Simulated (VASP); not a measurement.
Calculation: PBE GGA, VASP's PBE PAW potentials (set 64) (plane waves; VASP 6.6.1).

A VASP calculation is set up with these files.

POSCAR:
```
CeHg
1
    3.8415200000     0.0000000000     0.0000000000
    0.0000000000     3.8415200000     0.0000000000
    0.0000000000     0.0000000000     3.8415200000
Ce Hg
1 1
Direct
  0.0000000000   0.0000000000   0.0000000000
  0.5000000000   0.5000000000   0.5000000000
```

INCAR:
```
ALGO  =  Normal
EDIFF  =  1E-6
ENCUT  =  400
GGA  =  PE
ISIF  =  2
ISMEAR  =  1
ISPIN  =  2
LASPH  =  .TRUE.
LCHARG  =  .FALSE.
LMAXMIX  =  6
LORBIT  =  10
LREAL  =  .FALSE.
LWAVE  =  .FALSE.
NELM  =  100
PREC  =  Accurate
SIGMA  =  0.1
SYSTEM  =  CeHg
```

### KPOINTS
```
K-points
0
G
  9 9 9
```

POTCAR, in this order: Ce Hg (PBE.64 set). Program: vasp_std. The INCAR's line for the spin-polarised start is left out here.

### Question
What will the output report for the number of irreducible k-points (NKPTS), number of bands (NBANDS), largest plane-wave count, number of space-group operations, FFT grid (NGX, NGY, NGZ)?

### Answer

```
Item                                           Value
--------------------------------------  ------------
number of irreducible k-points (NKPTS)            35
number of bands (NBANDS)                          17
largest plane-wave count                        1045
number of space-group operations                  48
FFT grid (NGX, NGY, NGZ)                28 × 28 × 28
```

The structure comes from a computed database's CeHg entry (Pm-3m); how it stands against other phases isn't given here. The cell was not relaxed at this level. The run is one of a series of settings (another spin-polarised start against the base run), some of them coarse on purpose.
